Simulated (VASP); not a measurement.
# IrS (P-6m2) in VASP: a series of runs, part 2 of 2

VASP 6.6.1. Earlier steps stand in the parts before.

## 4. Single point, PBE0(alpha)

POSCAR reads:

```
IrS
1.0
    3.4896986500      0.0000000000      0.0000000000
   -1.7448493200      3.0221676800      0.0000000000
    0.0000000000      0.0000000000      4.3456873700
Ir S
1 1
Direct
    0.0000000000      0.0000000000      0.5000000000
    0.6666666700      0.3333333300      0.0000000000
```

INCAR.step1 reads:

```
ALGO     = Normal         # electronic algorithm
EDIFF    = 1E-5           # SCF threshold, eV
ENCUT    = 520            # plane-wave cutoff, eV
GGA      = PE             # functional
ISIF     = 2              # what is computed and relaxed
ISMEAR   = -1             # smearing method
LASPH    = True           # aspherical terms in the spheres
LCHARG   = False          # write CHGCAR
LREAL    = False          # projectors in reciprocal space
LWAVE    = True           # write WAVECAR
NELM     = 60             # most SCF steps
PREC     = Accurate       # precision mode
SIGMA    = 0.05           # smearing width, eV
```

INCAR.step2 reads:

```
AEXX     = 0.3            # exact-exchange fraction
ALGO     = Normal         # electronic algorithm
EDIFF    = 1E-6           # SCF threshold, eV
ENCUT    = 520            # plane-wave cutoff, eV
GGA      = PE             # functional
HFRCUT   = -1           
ISIF     = 2              # what is computed and relaxed
ISMEAR   = -1             # smearing method
ISTART   = 1            
LASPH    = True           # aspherical terms in the spheres
LCHARG   = False          # write CHGCAR
LHFCALC  = True           # exact exchange
LREAL    = False          # projectors in reciprocal space
LWAVE    = False          # write WAVECAR
NELM     = 60             # most SCF steps
PREC     = Accurate       # precision mode
PRECFOCK = Fast         
SIGMA    = 0.05           # smearing width, eV
```

KPOINTS reads:

```
k-points
0
Gamma
  5 5 3
```

Potentials or basis: VASP PAW PBE potentials, release 64 (Ir, S).

On the command line:

```bash
$ cat potpaw_PBE.64/Ir/POTCAR potpaw_PBE.64/S/POTCAR > POTCAR
$ cp INCAR.step1 INCAR
$ mpirun -np 1 vasp_std > vasp.out
$ cp INCAR.step2 INCAR
$ mpirun -np 1 vasp_std > vasp.out
```

OUTCAR:

```text
AEXX = 0.3
   EDIFF = 1E-6
   ENCUT = 520
   GGA = PE
   ISIF = 2
   ISMEAR = -1
   ISTART = 1
   LASPH = True
   LHFCALC = True
   LREAL = False
   NELM = 60
   PREC = Accurate
   PRECFOCK = Fast

 ion  position               nearest neighbor table
   1  0.000  0.000  0.500-   2 2.96   2 2.96   2 2.96   2 2.96   2 2.96   2 2.96
   2  0.667  0.333  0.000-   1 2.96   1 2.96   1 2.96   1 2.96   1 2.96   1 2.96

  LATTYP: Found a hexagonal cell.
 ALAT       =     3.4896986500
 C/A-ratio  =     1.2452901542

  Lattice vectors:

 A1 = (   3.4896986500,   0.0000000000,   0.0000000000)
 A2 = (  -1.7448493200,   3.0221676800,   0.0000000000)
 A3 = (   0.0000000000,   0.0000000000,   4.3456873700)

Analysis of symmetry for initial positions (statically):
=====================================================================
 Subroutine PRICEL returns:
 Original cell was already a primitive cell.

 Routine SETGRP: Setting up the symmetry group for a
 hexagonal supercell.

 Subroutine GETGRP returns: Found 12 space group operations
 (whereof 12 operations were pure point group operations)
 out of a pool of 24 trial point group operations.

The static configuration has the point symmetry D_3h.

[... 166 lines left out ...]
      4       0.2723      2.00000
      5       0.2723      2.00000
      6       1.8413      2.00000
      7       1.8413      2.00000
      8       3.9322      0.00000
      9       4.2060      0.00000
     10       4.2060      0.00000
     11      12.5717      0.00000
[... 113 lines left out ...]
 k-point    10 :       0.4000    0.2000    0.3333
  band No.  band energies     occupation
      1     -11.0918      2.00000
      2      -2.3388      2.00000
      3      -1.5690      2.00000
      4      -0.9524      2.00000
      5       0.7653      2.00000
      6       1.7720      2.00000
      7       2.0637      2.00000
      8       4.0508      0.00000
      9       4.5355      0.00000
     10       6.7106      0.00000
     11       9.6948      0.00000

------------------------ aborting loop because EDIFF is reached ----------------------------------------

  FORCE on cell =-STRESS in cart. coord.  units (eV):
  Direction    XX          YY          ZZ          XY          YZ          ZX
  --------------------------------------------------------------------------------------
  -------------------------------------------------------------------------------------
  Total       -7.9284757     -7.9284757    -13.1564011     -0.0000000      0.0000000      0.0000000
  in kB     -277.1630413   -277.1630408   -459.9204567     -0.0000005      0.0000000      0.0000000
  external PRESSURE =    -338.0821796 kB  Pullay stress =       0.0000000 kB

 VOLUME and BASIS-vectors are now :
 -----------------------------------------------------------------------------
  energy-cutoff  :      520.00
  volume of cell :       45.83
      direct lattice vectors                 reciprocal lattice vectors
     3.489698650  0.000000000  0.000000000     0.286557695  0.165444162  0.000000000
    -1.744849320  3.022167680  0.000000000     0.000000000  0.330888325  0.000000000
     0.000000000  0.000000000  4.345687370     0.000000000  0.000000000  0.230113194

 POSITION                                       TOTAL-FORCE (eV/Angst)
 -----------------------------------------------------------------------------------
      0.00000      0.00000      2.17284        -0.000000      0.000000      0.000000
      1.74485      1.00739      0.00000         0.000000     -0.000000      0.000000
 -----------------------------------------------------------------------------------
    total drift:                               -0.000007      0.000006      0.000000

  FREE ENERGIE OF THE ION-ELECTRON SYSTEM (eV)
  ---------------------------------------------------
  free  energy   TOTEN  =       -13.0965443200 eV

  energy  without entropy=      -13.0857598855  energy(sigma->0) =      -13.09115210
```

OUTCAR.step1:

```text
EDIFF = 1E-5
   ENCUT = 520
   GGA = PE
   ISIF = 2
   ISMEAR = -1
[... 346 lines left out ...]
 -----------------------------------------------------------------------------------
      0.00000      0.00000      2.17284         0.000000     -0.000000      0.000000
      1.74485      1.00739      0.00000        -0.000000      0.000000      0.000000
 -----------------------------------------------------------------------------------
    total drift:                               -0.000010      0.000005      0.000000

  FREE ENERGIE OF THE ION-ELECTRON SYSTEM (eV)
  ---------------------------------------------------
  free  energy   TOTEN  =        -9.5831478973 eV

  energy  without entropy=       -9.5526334103  energy(sigma->0) =       -9.56789065
```

OSZICAR.step1:

```text
N       E                     dE             d eps       ncg     rms          rms(c)
DAV:   1     0.930944806281E+02    0.93094E+02   -0.61758E+03   220   0.115E+03
DAV:   2    -0.237458623797E+01   -0.95469E+02   -0.88607E+02   226   0.273E+02
DAV:   3    -0.988277741458E+01   -0.75082E+01   -0.67765E+01   262   0.730E+01
DAV:   4    -0.101415712986E+02   -0.25879E+00   -0.25647E+00   266   0.158E+01
DAV:   5    -0.101479654461E+02   -0.63941E-02   -0.63882E-02   273   0.216E+00    0.877E+00
DAV:   6    -0.103924745932E+02   -0.24451E+00   -0.72090E+00   291   0.275E+01    0.896E+00
DAV:   7    -0.958715163355E+01    0.80532E+00   -0.37230E+00   298   0.177E+01    0.278E+00
DAV:   8    -0.958286137668E+01    0.42903E-02   -0.19404E-01   238   0.420E+00    0.136E+00
DAV:   9    -0.958347232608E+01   -0.61095E-03   -0.33479E-03   301   0.512E-01    0.857E-01
DAV:  10    -0.958315597208E+01    0.31635E-03   -0.35656E-03   238   0.706E-01    0.144E-01
DAV:  11    -0.958314789730E+01    0.80748E-05   -0.60740E-05   253   0.918E-02
   1 F= -.95831479E+01 E0= -.95678907E+01  d E =-.305145E-01
```

Wall time 1.8 min (1 thread of Intel Xeon 6975P-C (Granite Rapids), shared host); peak memory 0.17 GiB.

Results:

```
Free energy            : -13.0965 eV
Pressure               : -33.8 GPa
Band gap on the k mesh : none (metal or under the smearing width)
```

Stress tensor (GPa, compression positive):
```
-27.72   0.00   0.00
  0.00 -27.72   0.00
  0.00   0.00 -45.99
```

Levels at points of the mesh, in eV from the Fermi level:
```tsv
k point	band 3	band 4	band 5	band 6	band 7	band 8	band 9	band 10	band 11
(0.00, 0.00, 0.00)	-3.99	-2.86	-2.86	-1.29	-1.29	0.80	1.08	1.08	9.44
```

Caveat: the k mesh is coarse (spacing up to 0.48 Å⁻¹), so the values aren't converged, least of all with exact exchange; the pressure on the cell as given is tens of GPa; the PAW data sets were made with another functional, which shifts forces and pressure a little.

## 5. Single point, PBE0(alpha)

POSCAR is that of step 4.

INCAR.step1 is that of step 4.

INCAR.step2, as its differences from that of step 4:

```diff
@@ -1,2 +1,2 @@
-AEXX     = 0.3            # exact-exchange fraction
+AEXX     = 0.4            # exact-exchange fraction
 ALGO     = Normal         # electronic algorithm
```

KPOINTS is that of step 4.

On the command line:

```bash
$ cat potpaw_PBE.64/Ir/POTCAR potpaw_PBE.64/S/POTCAR > POTCAR
$ cp INCAR.step1 INCAR
$ mpirun -np 1 vasp_std > vasp.out
$ cp INCAR.step2 INCAR
$ mpirun -np 1 vasp_std > vasp.out
```

Run time: 1.9 min. Hardware: 1 thread of Intel Xeon 6975P-C (Granite Rapids), shared host; peak memory 0.17 GiB.

Results (log left out):

* Free energy: -14.3138 eV
* Pressure: -35.6 GPa
* Band gap on the k mesh: none (metal or under the smearing width)

Stress tensor (GPa, compression positive):
```
-28.77   0.00   0.00
  0.00 -28.77   0.00
  0.00   0.00 -49.14
```

Levels at points of the mesh, in eV from the Fermi level:
```csv
k point,band 5,band 6,band 7,band 8,band 9,band 10
"(0.00, 0.00, 0.00)",-3.24,-1.49,-1.49,1.10,1.25,1.25
```

Caveat: the k mesh is coarse (spacing up to 0.48 Å⁻¹), so the values aren't converged, least of all with exact exchange; the pressure on the cell as given is tens of GPa; the PAW data sets were made with another functional, which shifts forces and pressure a little. Spin-orbit coupling is left out, which matters for the levels of Ir.

## 6. Single point, PBE0(alpha)

POSCAR is that of step 5.

INCAR.step1 is that of step 5.

INCAR.step2, as its differences from that of step 5:

```diff
@@ -1,2 +1,2 @@
-AEXX     = 0.4            # exact-exchange fraction
+AEXX     = 0.5            # exact-exchange fraction
 ALGO     = Normal         # electronic algorithm
```

KPOINTS is that of step 5.

Potentials or basis: VASP PAW PBE potentials, release 64 (Ir, S).

On the command line:

```bash
$ cat potpaw_PBE.64/Ir/POTCAR potpaw_PBE.64/S/POTCAR > POTCAR
$ cp INCAR.step1 INCAR
$ mpirun -np 1 vasp_std > vasp.out
$ cp INCAR.step2 INCAR
$ mpirun -np 1 vasp_std > vasp.out
```

It took 2.3 min on 1 thread of Intel Xeon 6975P-C (Granite Rapids), shared host; peak memory 0.17 GiB.

The run converged. Its results:

```yaml
Free_energy: -15.5524 eV
Pressure: -37.2 GPa
Band_gap_on_the_k_mesh: none (metal or under the smearing width)
```

Stress tensor (GPa, compression positive):
```
-29.73   0.00   0.00
  0.00 -29.73   0.00
  0.00   0.00 -52.14
```

Levels at points of the mesh, in eV from the Fermi level:
```tsv
k point	band 3	band 4	band 5	band 6	band 7	band 8	band 9	band 10	band 11
(0.00, 0.00, 0.00)	-4.76	-3.67	-3.67	-1.69	-1.69	1.38	1.38	1.39	10.29
```

Caveat: the k mesh is coarse (spacing up to 0.48 Å⁻¹), so the values aren't converged, least of all with exact exchange; the pressure on the cell as given is tens of GPa; the PAW data sets were made with another functional, which shifts forces and pressure a little. The run has no spin-orbit coupling, so splittings on Ir are missing.

## 7. Overview

```csv
share of exact exchange,gap on the mesh (eV),pressure (GPa)
0.2,none,-31.9
0.25,none,-32.9
0.3,none,-33.8
0.4,none,-35.6
0.5,none,-37.2
```

Alike in all rows: task single point; level PBE0(alpha); potentials or basis VASP PAW PBE potentials, release 64 (Ir, S); no spin polarisation; cell as given; k mesh 5 × 5 × 3; cutoff (eV) 520; smearing fermi-dirac 0.05 eV; the mesh is coarse, so values aren't converged.

Caveats: all runs use coarse meshes; the pressure on the cell as given is tens of GPa; the PAW data sets were made with another functional, which shifts forces and pressure a little.

Total energies depend on the potentials used, so only differences within one code and one set of settings carry meaning.
